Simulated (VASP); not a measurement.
Input of a VASP 6.6.1 run:

The input INCAR:

```
AGGAC    = 0.0          
ALGO     = Normal         # electronic algorithm
EDIFF    = 1E-6           # SCF threshold, eV
ENCUT    = 520            # plane-wave cutoff, eV
GGA      = RE             # functional
ISIF     = 2              # what is computed and relaxed
ISMEAR   = -1             # smearing method
LASPH    = True           # aspherical terms in the spheres
LCHARG   = True           # write CHGCAR
LELF     = True           # ELF
LREAL    = False          # projectors in reciprocal space
LUSE_VDW = True         
LVACPOTAV= True         
LVHAR    = True         
LWAVE    = False          # write WAVECAR
NBANDS   = 40             # bands
NELM     = 60             # most SCF steps
PREC     = Accurate       # precision mode
SIGMA    = 0.05           # smearing width, eV
```

The input KPOINTS:

```
k-points
0
Gamma
  12 12 1
```

POSCAR

```
Cu5C2
1.0
    2.5560000000      0.0000000000      0.0000000000
   -1.2780000000      2.2135609321      0.0000000000
    0.0000000000      0.0000000000     23.5480000000
Cu C
5 2
Direct
    0.0000000000      0.0000000000      0.2760319348
    0.3333333333      0.6666666667      0.3646594191
    0.6666666667      0.3333333333      0.4532869033
    0.0000000000      0.0000000000      0.5419143876
    0.3333333333      0.6666666667      0.6305418719
    0.3333333333      0.6666666667      0.7239680652
    0.6666666667      0.3333333333      0.7239680652
```

Potentials or basis: VASP PAW PBE potentials, release 64 (Cu, C).

The run is started by

```sh
$ cat potpaw_PBE.64/Cu/POTCAR potpaw_PBE.64/C/POTCAR > POTCAR
$ mpirun -np 1 vasp_std > vasp.out
```

Question: Predict the largest force.

Answer: 0.687 eV/Å.

Question: What does it give for the band gap on the k mesh?

Answer: None (metal or under the smearing width).

Forces on the atoms (eV/Å):
```
Cu   0.000  0.000 -0.329
Cu   0.000  0.000  0.021
Cu   0.000  0.000 -0.005
Cu   0.000  0.000  0.165
Cu   0.000  0.000 -0.687
C    0.000  0.000  0.401
C    0.000  0.000  0.434
```

Caveat: the PAW data sets were made with another functional, which shifts forces and pressure a little.

The vdW-DF single point behind this (7 atoms in its input) took 5 min on one MPI rank of Intel Xeon 6975P-C (Granite Rapids). The host was shared with other jobs, which can slow a run.
